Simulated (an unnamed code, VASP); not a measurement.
**MoSO: VASP beside the unnamed code**

Wanted: the spread between two codes on one cell, functional and k mesh. Of the first pair: The structure shown is the start of the unnamed-code relaxation below; VASP solves that cell, so the two are compared at the walk's first step.

Program: the unnamed code. Level of theory: plane waves, with VASP 6.6.1 beside it; PBE. Results are calculated unless marked as measured.

**1. The starting structure**

The cell holds 3 atoms: 1 Mo, 1 O and 1 S. Its edges and angles: a = 3.151 Å, b = 3.151 Å, c = 33.400 Å, α = 90.0°, β = 90.0°, γ = 120.0°. Vacuum lies along c.

**2. The unnamed code: relaxation, PBE**

The unnamed code runs on its PAW soft_1 files.

The two programs are compared at the cell with which this relaxation starts, whose forces are those of its first step.

File input.yaml:

```yaml
crystal:
  lattice:
    - [3.15060965, 0.0, 0.0]
    - [-1.575304825, 2.7285079943, 0.0]
    - [0.0, 0.0, 33.4]
  atoms:
    - { symbol: Mo, position: [0.3333333333, 0.6666666667, 0.5] }
    - { symbol: O, position: [0.6666666667, 0.3333333333, 0.5460506857] }
    - { symbol: S, position: [0.6666666667, 0.3333333333, 0.4539493143] }
  periodic: [true, true, false]
kpoints:
  mp_grid: { grid: [9, 9, 1] }
hamiltonian:
  xc: pbe
  pseudopotentials: { kind: paw, paw: { folder: soft_1 } }
scf:
  occupations: { method: fermi_dirac, width: 0.02 }
relax:
  f_tol: 0.01
  max_steps: 100
  cell: {}
```

Run with:

```
> dft run input.yaml --threads 4 --pin off --max-ram 17510MiB --backend cpu --events-out ev --progress --plain --runs-dir out
```

Numbers of over 12 decimals in the logs are rounded to 6 here.

Log:

```text
Engine: dft, aarch64-unknown-linux-gnu
Pseudopotentials: kind: paw
Pseudopotential: Mo, paw, valence charge 14, recommended cutoff 420 eV (normal), soft_1/Mo.paw
Pseudopotential: O, paw, valence charge 6, recommended cutoff 420 eV (normal), soft_1/O.paw
Pseudopotential: S, paw, valence charge 6, recommended cutoff 420 eV (normal), soft_1/S.paw
Functional definition: PBE
  parameter kappa = 0.804
  parameter beta = 0.066725
  exchange = pbe_x(kappa = kappa, mu = beta*pi^2/3)
  correlation = pbe_c(beta = beta)
Crystal: 3 atoms, lattice volume = 287.122 Å³
Basis set: ecut = 420 eV, 5571 PW (Γ), exchange–correlation on 48×48×450 points (8 copies of the dense FFT grid, shifted against one another)
Bands: 17, of which v1, the nominal top of the filled ones, is band 13 counted from 1 (12 counted from 0)
Symmetry: 6 space group operations
Space group: P3m1 (ITA 156), of the structure as read, at distance tolerance 6.6e-5 Å
k-points: 12 of 81 (time reversal used)
Non-local potential: Mo, projectors of the file, l = 0: 3, l = 1: 2, l = 2: 2, l = 3: 1
Non-local potential: O, projectors of the file, l = 0: 2, l = 1: 2, l = 2: 1
Non-local potential: S, projectors of the file, l = 0: 2, l = 1: 2, l = 2: 1
PAW form: soft (Blöchl's): semilocal exchange-correlation on the pseudo side does not see the compensation charge
PAW one-centre angular grid: Mo, 590 points (default); XC on 64 Gauss nodes
PAW one-centre angular grid: O, 110 points (default); XC on 64 Gauss nodes
PAW one-centre angular grid: S, 110 points (default); XC on 64 Gauss nodes
Initial density: superposition of atomic densities (neutral atoms: chi_scale 0, normalization atom)
Initial wavefunctions: pseudopotential atomic-orbital guess
Functional: x = pbe(κ = 0.804, μ = 0.219515), c = pbe(β = 0.066725)
SCF iter   1: F=—  HF=-6429.519053 eV  |F-HF|=—  |Δ(HF+E_count)|=         —  Δρ=6.75e-2  dr2=2.28e1  ethr=3.10e-3  ⟨swp⟩=17.1  Hψ=2178  notcnv=0
preconditioner: auto → Resta (q_TF=auto, 1.828 Å⁻¹)  ε∞=1.9  [insulator: Δε(μ)=1.097 eV  Ē_g=9.760 eV  σ=0.020 eV  W_gap=1.00  n_scr=18 (ndim 8)  ℏωp=9.3 eV  f_vac=0.797  D(μ)=0.00/eV (n_scr^D=0)  ε∞_Penn≈1.9  vacuum switching on, ρ_ref=6.9e-3 e/Å³]
SCF iter   2: F=—  HF=-6439.420232 eV  |F-HF|=—  |Δ(HF+E_count)|=    9.90e0  Δρ=1.85e-1  dr2=2.53e2  ethr=3.10e-3  ⟨swp⟩=6.9  Hψ=944  notcnv=0  recentre
preconditioner: auto → LDOS  [metal: Δε(μ)=0.104 eV  Ē_g=8.119 eV  σ=0.020 eV  W_gap=0.50  n_scr=18 (ndim 8)  ℏωp=9.3 eV  f_vac=0.804  D(μ)=5.72/eV (n_scr^D=20)  β→1.0]
SCF iter   3: F=—  HF=-6427.070383 eV  |F-HF|=—  |Δ(HF+E_count)|=    1.23e1  Δρ=4.26e-2  dr2=1.08e1  ethr=3.10e-3  ⟨swp⟩=5.4  Hψ=831  notcnv=0  defer=1
SCF iter   4: F=—  HF=-6425.924249 eV  |F-HF|=—  |Δ(HF+E_count)|=    1.15e0  Δρ=1.69e-2  dr2=5.17e0  ethr=3.10e-3  ⟨swp⟩=4.6  Hψ=682  notcnv=0
SCF iter   5: F=—  HF=-6425.526625 eV  |F-HF|=—  |Δ(HF+E_count)|=   3.98e-1  Δρ=7.74e-3  dr2=2.93e-1  ethr=3.10e-3  ⟨swp⟩=4.0  Hψ=457  notcnv=0
SCF iter   6: F=—  HF=-6425.535606 eV  |F-HF|=—  |Δ(HF+E_count)|=   8.98e-3  Δρ=6.20e-3  dr2=4.98e-1  ethr=1.13e-3  ⟨swp⟩=4.0  Hψ=562  notcnv=0
SCF iter   7: F=—  HF=-6425.498843 eV  |F-HF|=—  |Δ(HF+E_count)|=   3.68e-2  Δρ=3.14e-3  dr2=1.21e-1  ethr=1.13e-3  ⟨swp⟩=2.1  Hψ=321  notcnv=0
SCF iter   8: F=—  HF=-6425.490723 eV  |F-HF|=—  |Δ(HF+E_count)|=   8.12e-3  Δρ=1.14e-3  dr2=1.39e-2  ethr=4.64e-4  ⟨swp⟩=2.2  Hψ=294  notcnv=0
SCF iter   9: F=—  HF=-6425.491214 eV  |F-HF|=—  |Δ(HF+E_count)|=   4.91e-4  Δρ=6.29e-4  dr2=1.93e-3  ethr=5.33e-5  ⟨swp⟩=3.2  Hψ=436  notcnv=0
SCF iter  10: F=—  HF=-6425.491000 eV  |F-HF|=—  |Δ(HF+E_count)|=   2.15e-4  Δρ=1.50e-4  dr2=6.36e-5  ethr=7.42e-6  ⟨swp⟩=3.2  Hψ=403  notcnv=0
SCF iter  11: F=—  HF=-6425.490880 eV  |F-HF|=—  |Δ(HF+E_count)|=   1.19e-4  Δρ=4.35e-5  dr2=1.25e-5  ethr=2.45e-7  ⟨swp⟩=4.0  Hψ=451  notcnv=0
SCF iter  12: F=—  HF=-6425.490881 eV  |F-HF|=—  |Δ(HF+E_count)|=   1.29e-6  Δρ=1.09e-5  dr2=2.11e-6  ethr=4.80e-8  ⟨swp⟩=1.9  Hψ=287  notcnv=0
SCF iter  13: F=-6425.490882 eV  HF=-6425.490882 eV  |F-HF|=3.35e-9  |Δ(HF+E_count)|=   2.03e-7  Δρ=5.70e-6  dr2=7.01e-8  ethr=3.85e-10  ⟨swp⟩=7.0  Hψ=1332  notcnv=0
SCF 1 converged in 13 iterations: F = -6425.490882 eV  dr2 = 7.01e-8
  greatest PAW one-centre occupation: 0.999 electrons in one spin orbital (limit 2), on the Mo atom at site 0 (counted from 0), in its partial waves of l = 0
relax step   1: F+E_penalty+E_count = -6425.49088164 eV  Δ(F+E_penalty+E_count) = +0.000e0 eV  max|allowed force component| = 5.154e0 eV/Å  Δτ_max = 0.0000 Å  P = -9.554 N/m  Ω = 287.122 Å³  fix = [c, alpha, beta]  reactions: c -0.000 N/m  (13 SCF iters, dr2 threshold 1.00e-7 eV, accepted)
[...]
relax step   7: F+E_penalty+E_count = -6426.99546597 eV  Δ(F+E_penalty+E_count) = -6.019e-5 eV  max|allowed force component| = 5.468e-4 eV/Å  Δτ_max = 0.0008 Å  P = -0.003 N/m  Ω = 260.501 Å³  energy of the carried Pulay correction = +4.858e-3 eV  fix = [c, alpha, beta]  reactions: c -0.000 N/m  (5 SCF iters, dr2 threshold 9.49e-8 eV, accepted)
[...]
relax step   8: F+E_penalty+E_count = -6426.99275213 eV  Δ(F+E_penalty+E_count) = +2.714e-3 eV  max|allowed force component| = 1.144e-3 eV/Å  Δτ_max = 0.0000 Å  P = -0.077 N/m  Ω = 260.501 Å³  fix = [c, alpha, beta]  reactions: c -0.000 N/m  stress off target by 7.73e-2 N/m on what of the cell is left free  SCF on the basis re-selected at this cell (its energy is not comparable with the rows above)  (9 SCF iters)
[...]
relax step   9: F+E_penalty+E_count = -6426.99279730 eV  Δ(F+E_penalty+E_count) = -4.517e-5 eV  max|allowed force component| = 5.976e-5 eV/Å  Δτ_max = 0.0003 Å  P = -0.003 N/m  Ω = 260.330 Å³  energy of the carried Pulay correction = +3.242e-5 eV  fix = [c, alpha, beta]  reactions: c -0.000 N/m  (5 SCF iters, dr2 threshold 8.73e-9 eV, accepted)
[...]
relax step  10: F+E_penalty+E_count = -6426.99275036 eV  Δ(F+E_penalty+E_count) = +4.695e-5 eV  max|allowed force component| = 4.878e-5 eV/Å  Δτ_max = 0.0000 Å  P = -0.003 N/m  Ω = 260.330 Å³  fix = [c, alpha, beta]  reactions: c -0.000 N/m  stress off target by 3.20e-3 N/m on what of the cell is left free  SCF on the basis re-selected at this cell (its energy is not comparable with the rows above)  (8 SCF iters)
basis re-selected at this cell: Δ(F+E_penalty+E_count) = +4.695e-5 eV, ΔP = -0.001 N/m vs the last step (what re-selecting the basis moved, of the pressure what is left beyond the Pulay correction that the steps carried, after the strain that the cell walked since its last selection, with what the two solves' SCF thresholds leave and, on support functions, any second-order correction that the steps lacked; it is no m [...]
SCF converged after 8 iterations
Free energy (F): -6426.992750 eV
Harris-Foulkes:  -6426.992750 eV  (|F-HF|=4.82e-11)
Internal energy: -6426.992750 eV  (E = F + TS)
E sigma→0 (E₀):  -6426.992750 eV
Fermi energy:    -5.260747 eV
--- Per-component energies (eV) ---
  E_band       = -610.374730
  E_kinetic    = 695.030562
  E_local      = -57329.093756  (includes V_loc(G=0)·N_el)
  E_nonlocal   = 233.638121
  E_hartree    = 28197.115794
  E_xc         = -336.587041
  E_vxc        = -393.600590  (∫ρ·V_xc dr)
  E_paw        = -3981.606454  (= ΣΔE_a)
  E_vpaw       = -210.581377  (= ΣTr[D̂ρ^β])
  E_aug_tail   = 0.000820  (compensation charges beyond the density's cutoff)
  E_ewald      = 26094.509205
  E_smearing   = -0.000000  (= −TS)
  E_closure    = -0.000000  (closes the sum)
  Σ components = -6426.992750   (vs F -6426.992750, Δ=0.00e0)
--- Forces (eV/Å), atoms counted from 1 ---
  atom   1  Mo    -0.00000000     0.00000000    -0.00004866
  atom   2  O     -0.00000000     0.00000000     0.00003107
  atom   3  S     -0.00000000     0.00000000     0.00001794
  max |Σ_I F_I| component: 3.50e-7 eV/Å
--- 2D stress c σ (N/m, compression-positive) ---
       -0.003201      -0.000000      -0.000000
       -0.000000      -0.003201      -0.000000
       -0.000000      -0.000000      -0.000000
  P = ½ c Tr σ = -0.0032 N/m
--- Relaxed structure (8 steps of the walk, 8 accepted, 2 SCFs on fresh bases) ---
  F+E_penalty+E_count = -6426.99275036 eV   max|allowed force component| = 4.878e-5 eV/Å   (the final SCF, on the basis selected at the relaxed cell)
  cell:  # Å, volume = 260.3298 Å³
    - [3.000015, 0, 0]
    - [-1.500007, 2.598089, 0]
    - [0, 0, 33.4]
  atoms:
    - { symbol: Mo, position: [0.333333, 0.666667, 0.504790] }
    - { symbol: O, position: [0.666667, 0.333333, 0.539185] }
    - { symbol: S, position: [0.666667, 0.333333, 0.456025] }
```

The job ended after 17 s (4 threads of Arm Neoverse V2, shared host; peak memory 0.53 GiB).

In the SCF lines HF is the Harris–Foulkes energy and dr2 the Hartree energy of the density residual, in eV; the loop may stop once dr2 is under the threshold and the program's other checks hold. Hψ counts applications of the Hamiltonian.

**3. VASP: single point, PBE, start cell, pair 1**

The same cell, functional, mesh and smearing now go to VASP, with its own data sets.

Lines of VASP's logs that name or quote its potential files are left out.

File INCAR:

```
SYSTEM = MoSO
PREC = Accurate
ENCUT = 520
EDIFF = 1E-06
NELM = 120
ISMEAR = -1
SIGMA = 0.02
LREAL = .FALSE.
ALGO = Normal
GGA = PE
NBANDS = 19
LASPH = .TRUE.
LORBIT = 11
LWAVE = .FALSE.
LCHARG = .FALSE.
ISIF = 2
LDIPOL = .TRUE.
IDIPOL = 3
DIPOL = 0.5 0.5 0.5
LVHAR = .TRUE.
GGA_COMPAT = .FALSE.
EFERMI = MIDGAP
NELMDL = -8
```

File POSCAR:

```
MoSO
1.0
    3.1506100000      0.0000000000      0.0000000000
   -1.5753050000      2.7285080000      0.0000000000
    0.0000000000      0.0000000000     33.4000000000
Mo O S
1 1 1
Direct
    0.3333332722      0.6666665445      0.5000000000
    0.6666667278      0.3333334555      0.5460506886
    0.6666667278      0.3333334555      0.4539493114
```

File KPOINTS:

```
Automatic mesh
0
Gamma
9 9 1
0 0 0
```

The projector-augmented-wave data sets are Mo_sv, O and S (PBE family, release 64).

Run with:

```
> mpirun -np 1 vasp_std
```

Log:

```text
[banner, memory and clock lines left out]
running    1 mpi-ranks, on    1 nodes
 distrk:  each k-point on    1 cores,    1 groups
 distr:  one band on    1 cores,    1 groups

 POSCAR found type information on POSCAR MoO S
 POSCAR found :  3 types and       3 ions
 LDA part: xc-table for (Slater+PW92), standard interpolation
 POSCAR, INCAR and KPOINTS ok, starting setup
 FFT: planning ... GRIDC
 FFT: planning ... GRID_SOFT
 FFT: planning ... GRID
 WAVECAR not read
 entering main loop
       N       E                     dE             d eps       ncg     rms          rms(c)
DAV:   1     0.159533448335E+03    0.15953E+03   -0.12841E+04   648   0.101E+03
DAV:   2    -0.864372051544E+01   -0.16818E+03   -0.16387E+03   655   0.217E+02
DAV:   3    -0.263047136193E+02   -0.17661E+02   -0.17579E+02   606   0.677E+01
DAV:   4    -0.265273972713E+02   -0.22268E+00   -0.22191E+00   577   0.862E+00
DAV:   5    -0.265304243519E+02   -0.30271E-02   -0.30237E-02   593   0.100E+00
DAV:   6    -0.265305197490E+02   -0.95397E-04   -0.95390E-04   593   0.159E-01
DAV:   7    -0.265305232641E+02   -0.35151E-05   -0.35151E-05   585   0.261E-02
DAV:   8    -0.265305234395E+02   -0.17535E-06   -0.17539E-06   596   0.519E-03    0.209E+01
DAV:   9    -0.261973814319E+02    0.33314E+00   -0.58829E+01   480   0.410E+01    0.185E+01
DAV:  10    -0.241925001607E+02    0.20049E+01   -0.81086E+01   562   0.327E+01    0.859E+00
DAV:  11    -0.225464388026E+02    0.16461E+01   -0.51233E+00   558   0.140E+01    0.250E+00
DAV:  12    -0.225111791906E+02    0.35260E-01   -0.15366E+00   515   0.632E+00    0.227E+00
DAV:  13    -0.224905404904E+02    0.20639E-01   -0.39176E-02   554   0.121E+00    0.162E+00
DAV:  14    -0.224727556581E+02    0.17785E-01   -0.11064E-01   519   0.159E+00    0.240E-01
[...]
DAV:  20    -0.224733483577E+02   -0.81183E-04   -0.16926E-05   576   0.232E-02    0.787E-03
DAV:  21    -0.224733974184E+02   -0.49061E-04   -0.65152E-06   558   0.938E-03    0.648E-03
DAV:  22    -0.224734295755E+02   -0.32157E-04   -0.22514E-06   470   0.712E-03    0.328E-03
DAV:  23    -0.224734446666E+02   -0.15091E-04   -0.88706E-06   470   0.122E-02    0.482E-03
DAV:  24    -0.224734515419E+02   -0.68753E-05   -0.16640E-06   411   0.473E-03    0.174E-03
DAV:  25    -0.224734561749E+02   -0.46330E-05   -0.27110E-07   400   0.255E-03    0.381E-04
DAV:  26    -0.224734576110E+02   -0.14361E-05   -0.42776E-08   347   0.911E-04    0.228E-04
DAV:  27    -0.224734582455E+02   -0.63456E-06   -0.19440E-08   349   0.530E-04
   1 F= -.22473458E+02 E0= -.22473458E+02  d E =-.341045E-15
```

Hardware: 1 MPI rank of Intel Xeon Platinum 8488C (Sapphire Rapids), shared host.

(Continued in part 2 of 2.)

[Lines on the potential files, build, host, timing and source positions are cut from VASP's logs without a mark.]

[Logs are printed without paths, hosts, clocks, repeated set-up lines and the standing remarks that a program may print on its own settings, such as how far it seeks lower states.]

[Hosts, paths, dates, database ids (printed as entryN), source tags and the programs' standing remarks are cut or masked in the printed files.]

[VASP runs that did not converge can be left out without a line of their own.]
